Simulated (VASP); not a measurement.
# Ba3Sr (Fm-3m) in VASP: a series of runs

The runs below take Ba3Sr through single point, with PBEsol.

Everything below comes from runs of VASP 6.6.1. Logs are shortened: lines on timing, memory, paths and dates and some standing lists are left out, and cuts for length are marked.

## Step 1: The cell of the first run

It takes space group Fm-3m (No. 225, cubic). The conventional cell has a = 9.732 Å, b = 9.732 Å, c = 9.732 Å, α = 90.00°, β = 90.00°, γ = 90.00°. Within 5.5 Å of Sr (site symmetry m-3m) lie 14 Ba at 4.21 to 4.87 Å. Within 5.5 Å of Ba (site symmetry m-3m) lie 8 Ba at 4.21 Å and 6 Sr at 4.87 Å. Ba (site symmetry -43m) has 4 Sr at 4.21 Å and 10 Ba at 4.21 to 4.87 Å within 5.5 Å.

## Step 2: Single point, PBEsol

INCAR reads:

```
PREC = Accurate
ENCUT = 500
EDIFF = 1E-6
ISMEAR = 0
SIGMA = 0.1
LREAL = F
LASPH = T
NELM = 120
ALGO = Normal
ISIF = 2
LWAVE = F
LCHARG = F
GGA = PS
NBANDS = 28
GGA_COMPAT = F
```

KPOINTS reads:

```
regular mesh
0
Gamma
  3 3 3
```

POSCAR reads:

```
Ba3Sr
1.0
    0.0000000000      4.8662419533      4.8662419533
    4.8662419533      0.0000000000      4.8662419533
    4.8662419533      4.8662419533      0.0000000000
Sr Ba
1 3
Direct
    0.0000000000      0.0000000000      0.0000000000
    0.5000000000      0.5000000000      0.5000000000
    0.2500000000      0.2500000000      0.2500000000
    0.7500000000      0.7500000000      0.7500000000
```

Potentials or basis: VASP PAW PBE potentials, release 64 (Sr_sv, Ba_sv).

Launch:

```console
$ cat potpaw_PBE.64/Sr_sv/POTCAR potpaw_PBE.64/Ba_sv/POTCAR > POTCAR
$ mpirun -np 1 vasp_std > vasp.out
```

OUTCAR:

```text
PREC = Accurate
   ENCUT = 500
   EDIFF = 1E-6
   ISMEAR = 0
   LREAL = F
   LASPH = T
   NELM = 120
   ISIF = 2
   GGA = PS

 ion  position               nearest neighbor table
   1  0.000  0.000  0.000-   4 4.21   4 4.21   4 4.21   3 4.21   3 4.21   3 4.21   4 4.21   3 4.21
                             2 4.87   2 4.87   2 4.87   2 4.87   2 4.87   2 4.87
   2  0.500  0.500  0.500-   3 4.21   3 4.21   3 4.21   4 4.21   4 4.21   4 4.21   4 4.21   3 4.21
                             1 4.87   1 4.87   1 4.87   1 4.87   1 4.87   1 4.87
   3  0.250  0.250  0.250-   1 4.21   1 4.21   1 4.21   2 4.21   2 4.21   2 4.21   2 4.21   1 4.21

   4  0.750  0.750  0.750-   2 4.21   2 4.21   2 4.21   1 4.21   1 4.21   1 4.21   2 4.21   1 4.21

  LATTYP: Found a face centered cubic cell.
 ALAT       =     9.7324839066

  Lattice vectors:

 A1 = (   0.0000000000,   4.8662419533,   4.8662419533)
 A2 = (   4.8662419533,   0.0000000000,   4.8662419533)
 A3 = (   4.8662419533,   4.8662419533,   0.0000000000)

Analysis of symmetry for initial positions (statically):
=====================================================================
 Subroutine PRICEL returns:
 Original cell was already a primitive cell.

 Routine SETGRP: Setting up the symmetry group for a
 face centered cubic supercell.

 Subroutine GETGRP returns: Found 48 space group operations
 (whereof 48 operations were pure point group operations)
 out of a pool of 48 trial point group operations.

The static configuration has the point symmetry O_h .

Analysis of symmetry for dynamics (positions and initial velocities):
=====================================================================
 Subroutine PRICEL returns:
 Original cell was already a primitive cell.

 Routine SETGRP: Setting up the symmetry group for a
 face centered cubic supercell.

 Subroutine GETGRP returns: Found 48 space group operations
 (whereof 48 operations were pure point group operations)
 out of a pool of 48 trial point group operations.

The dynamic configuration has the point symmetry O_h .

 Subroutine INISYM returns: Found 48 space group operations
 (whereof 48 operations are pure point group operations),
 and found     1 'primitive' translations

----------------------------------------------------------------------------------------

                                     Primitive cell

  volume of cell :     230.4682

  direct lattice vectors                    reciprocal lattice vectors
     0.000000000  4.866241953  4.866241953    -0.102748693  0.102748693  0.102748693
     4.866241953  0.000000000  4.866241953     0.102748693 -0.102748693  0.102748693
     4.866241953  4.866241953  0.000000000     0.102748693  0.102748693 -0.102748693

  length of vectors
     6.881905368  6.881905368  6.881905368     0.177965957  0.177965957  0.177965957

  position of ions in fractional coordinates (direct lattice)
     0.000000000  0.000000000  0.000000000
     0.500000000  0.500000000  0.500000000
     0.250000000  0.250000000  0.250000000
     0.750000000  0.750000000  0.750000000

  ion indices of the primitive-cell ions
   primitive index   ion index
                 1           1
                 2           2
                 3           3
                 4           4

----------------------------------------------------------------------------------------

 KPOINTS: regular mesh

Automatic generation of k-mesh.
 Grid dimensions read from file:
 generate k-points for:    3    3    3

 Generating k-lattice:

  Cartesian coordinates                     Fractional coordinates (reciprocal lattice)
    -0.034249564  0.034249564  0.034249564     0.333333333  0.000000000  0.000000000
     0.034249564 -0.034249564  0.034249564     0.000000000  0.333333333  0.000000000
     0.034249564  0.034249564 -0.034249564     0.000000000  0.000000000  0.333333333

  Length of vectors
     0.059321986  0.059321986  0.059321986

  Shift w.r.t. Gamma in fractional coordinates (k-lattice)
     0.000000000  0.000000000  0.000000000

 Subroutine IBZKPT returns following result:
 ===========================================

 Found      4 irreducible k-points:

 Following reciprocal coordinates:
            Coordinates               Weight
  0.000000  0.000000  0.000000      1.000000
  0.333333  0.000000  0.000000      8.000000
  0.333333  0.333333  0.000000      6.000000
 -0.333333  0.333333  0.000000     12.000000
   k-points           NKPTS =      4   k-points in BZ     NKDIM =      4   number of bands    NBANDS=     28
   number of dos      NEDOS =    301   number of ions     NIONS =      4
   total plane-waves  NPLWV = 125000
   dimension x,y,z NGX =    50 NGY =   50 NGZ =   50
   dimension x,y,z NGXF=   100 NGYF=  100 NGZF=  100
   ions per type =               1   3
   NGX,Y,Z   is equivalent  to a cutoff of  12.08, 12.08, 12.08 a.u.
   NGXF,Y,Z  is equivalent  to a cutoff of  24.16, 24.16, 24.16 a.u.
 SYSTEM =  unknown system
   PREC   = accura    normal or accurate (medium, high low for compatibility)
   ISTART =      0    job   : 0-new  1-cont  2-samecut
   ICHARG =      2    charge: 1-file 2-atom 10-const
   ISPIN  =      1    spin polarized calculation?
   LNONCOLLINEAR =      F non collinear calculations
   LSORBIT =      F    spin-orbit coupling
   LASPH  =      T    aspherical Exc in radial PAW
   ENCUT  =  500.0 eV  36.75 Ry    6.06 a.u.  12.55 12.55 12.55*2*pi/ulx,y,z
   NELM   =    120;   NELMIN=  2; NELMDL= -5     # of ELM steps
   EDIFF  = 0.1E-05   stopping-criterion for ELM
   LREAL  =      F    real-space projection
   EDIFFG = 0.1E-04   stopping-criterion for IOM
   NSW    =      0    number of steps for IOM
   IBRION =     -1    ionic relax: 0-MD 1-quasi-New 2-CG
   NFREE  =      0    steps in history (QN), initial steepest desc. (CG)
   ISIF   =      2    stress and relaxation
   ISYM   =      2    0-nonsym 1-usesym 2-fastsym
   POTIM  = 0.5000    time-step for ionic-motion
   TEBEG  =    0.0;   TEEND  =   0.0 temperature during run
   PSTRESS=    0.0 pullay stress
   NELECT =      40.0000    total number of electrons
   NUPDOWN=      -1.0000    fix difference up-down
   EMIN   =  10.00;   EMAX   =-10.00  energy-range for DOS
   EFERMI =   0.00;   METHOD = LEGACY
   ISMEAR =     0;   SIGMA  =   0.10  broadening in eV -4-tet -1-fermi 0-gaus
   EFERMI_NEDOS =   21; number of points for ismear=-14 and -15
   IALGO  =     38    algorithm
   IMIX   =      4    mixing-type and parameters
     AMIX     =   0.40;   BMIX     =  1.00
     AMIX_MAG =   1.60;   BMIX_MAG =  1.00
  volume/ion in A,a.u.               =      57.62       388.82
  Fermi-wavevector in a.u.,A,eV,Ry     =   0.913183  1.725666 11.345941  0.833903
  Thomas-Fermi vector in A             =   2.037665
   LORBIT       =      0    0 simple, 1 ext, 2 COOP (PROOUT), +10 PAW based schemes
   GGA     = PS    functional components
   LHFCALC =     F    Hartree Fock is set to
   AEXX    =    0.0000 exact exchange contribution
   IVDW    =     0    specifies the selected vdW correction
   LEPSILON=     F    determine dielectric tensor
   LRPA    =     F    only Hartree local field effects (RPA)
 non-spin polarized calculation
 Gauss-broadening in eV      SIGMA  =   0.10
  energy-cutoff  :      500.00
  volume of cell :      230.47
 maximum number of plane-waves:      5852
 NGX is ok and might be reduce to    50
   NGX = 25   NGY = 25   NGZ = 25

 number of electron      40.0000003 magnetization

 Free energy of the ion-electron system (eV)
  ---------------------------------------------------
  ext. energy  EPLUGINS =         0.00000000
  ---------------------------------------------------
  free energy    TOTEN  =        -8.34148609 eV

  energy without entropy =       -8.32959465  energy(sigma->0) =       -8.33554037

 E-fermi :   1.7305     XC(G=0):  -7.6759

 val. band max:        1.5627777044   @ k =   0.3333   0.0000   0.0000
 cond. band min:       1.8004172570   @ k =   0.3333   0.3333   0.0000
 fundamental gap:      0.2376395526
 Fermi energy:         1.7304506266

 k-point     1 :       0.0000    0.0000    0.0000
  band No.  band energies     occupation
      1     -34.7220      2.00000
      2     -27.0432      2.00000
      3     -26.9852      2.00000
      4     -26.9640      2.00000
      5     -16.7255      2.00000
      6     -16.7255      2.00000
[... 20 lines left out ...]
     27       3.7485      0.00000
     28       3.7485      0.00000

 k-point     2 :       0.3333    0.0000    0.0000
  band No.  band energies     occupation
      1     -34.7220      2.00000
      2     -27.0288      2.00000
      3     -26.9888      2.00000
      4     -26.9749      2.00000
      5     -16.7258      2.00000
      6     -16.7258      2.00000
[... 20 lines left out ...]
     27       3.1526      0.00000
     28       3.3014      0.00000

 k-point     3 :       0.3333    0.3333    0.0000
  band No.  band energies     occupation
      1     -34.7220      2.00000
      2     -27.0229      2.00000
      3     -26.9885      2.00000
      4     -26.9813      2.00000
      5     -16.7262      2.00000
      6     -16.7262      2.00000
[... 20 lines left out ...]
     27       3.5661      0.00000
     28       3.5661      0.00000

 k-point     4 :      -0.3333    0.3333    0.0000
  band No.  band energies     occupation
      1     -34.7220      2.00000
      2     -27.0134      2.00000
      3     -26.9919      2.00000
      4     -26.9874      2.00000
      5     -16.7262      2.00000
      6     -16.7258      2.00000
[... 20 lines left out ...]
     27       3.0194      0.00000
     28       3.0778      0.00000

------------------------ aborting loop because EDIFF is reached ----------------------------------------

  FORCE on cell =-STRESS in cart. coord.  units (eV):
  Direction    XX          YY          ZZ          XY          YZ          ZX
  --------------------------------------------------------------------------------------
  -------------------------------------------------------------------------------------
  Total       -0.1729848     -0.1729848     -0.1729848      0.0000000      0.0000000     -0.0000000
  in kB       -1.2025618     -1.2025618     -1.2025618      0.0000000      0.0000000     -0.0000000
  external PRESSURE =      -1.2025618 kB  Pullay stress =       0.0000000 kB

 VOLUME and BASIS-vectors are now :
 -----------------------------------------------------------------------------
  energy-cutoff  :      500.00
  volume of cell :      230.47
      direct lattice vectors                 reciprocal lattice vectors
     0.000000000  4.866241953  4.866241953    -0.102748693  0.102748693  0.102748693
     4.866241953  0.000000000  4.866241953     0.102748693 -0.102748693  0.102748693
     4.866241953  4.866241953  0.000000000     0.102748693  0.102748693 -0.102748693

 POSITION                                       TOTAL-FORCE (eV/Angst)
 -----------------------------------------------------------------------------------
      0.00000      0.00000      0.00000        -0.000000     -0.000000     -0.000000
      4.86624      4.86624      4.86624        -0.000000     -0.000000     -0.000000
      2.43312      2.43312      2.43312        -0.000000      0.000000     -0.000000
      7.29936      7.29936      7.29936         0.000000     -0.000000      0.000000
 -----------------------------------------------------------------------------------
    total drift:                               -0.000000      0.000000      0.000000

  FREE ENERGIE OF THE ION-ELECTRON SYSTEM (eV)
  ---------------------------------------------------
  free  energy   TOTEN  =        -8.3414860910 eV

  energy  without entropy=       -8.3295946539  energy(sigma->0) =       -8.33554037
```

It took 32 s on 1 thread of Intel Xeon 8481C, shared host; peak memory 0.34 GiB.

Results:

| Quantity | Value |
| --- | --- |
| Free energy | -8.3415 eV |
| Pressure | -0.1 GPa |
| Band gap on the k mesh | zero (bands 20 and 21 overlap by 0.19 eV) |

Caveat: the k points lie up to 0.37 Å⁻¹ apart; the PAW data sets were made with another functional, which shifts forces and pressure a little; spin-orbit coupling is left out, which moves the levels of the heavy elements.

## Step 3: Single point, PBEsol

This run uses another cell than the first one, of 56.77 Å³/atom.

INCAR reads:

```
PREC = Accurate ; ENCUT = 500
EDIFF = 1E-6 ; ISMEAR = 0
SIGMA = 0.1 ; LREAL = F
LASPH = T ; NELM = 120
ALGO = Normal ; ISIF = 2
LWAVE = F ; LCHARG = T
GGA = PS ; LELF = T
LVHAR = T ; NBANDS = 28
GGA_COMPAT = F
```

KPOINTS reads:

```
Automatic mesh
0
Gamma
  3 3 3
```

POSCAR reads:

```
Ba3Sr
1.0
    0.0000000000      4.8421512520      4.8421512520
    4.8421512520      0.0000000000      4.8421512520
    4.8421512520      4.8421512520      0.0000000000
Sr Ba
1 3
Direct
    0.0000000000      0.0000000000      0.0000000000
    0.5000000000      0.5000000000      0.5000000000
    0.2500000000      0.2500000000      0.2500000000
    0.7500000000      0.7500000000      0.7500000000
```

Potentials or basis: VASP PAW PBE potentials, release 64 (Sr_sv, Ba_sv).

Launch:

```console
$ cat potpaw_PBE.64/Sr_sv/POTCAR potpaw_PBE.64/Ba_sv/POTCAR > POTCAR
$ mpirun -np 1 vasp_std > vasp.out
```

Run time: 21 s. Hardware: 1 thread of Intel Xeon 8481C, shared host; peak memory 0.34 GiB.

It converged, with:

```
Free energy            : -8.3421 eV
Pressure               : 0.1 GPa
Band gap on the k mesh : zero (bands 20 and 21 overlap by 0.21 eV)
```

Levels at points of the mesh, in eV from the Fermi level:
```csv
k point,band 17,band 18,band 19,band 20,band 21,band 22,band 23,band 24
"(0.00, 0.00, 0.00)",-3.04,-0.56,-0.56,0.28,0.28,0.28,0.77,0.77
```

Caveat: the k points lie up to 0.37 Å⁻¹ apart; the PAW data sets were made with another functional, which shifts forces and pressure a little; spin-orbit coupling is left out, which moves the levels of the heavy elements.

The gap in the log of VASP goes by the Fermi energy; the results here count the filled bands.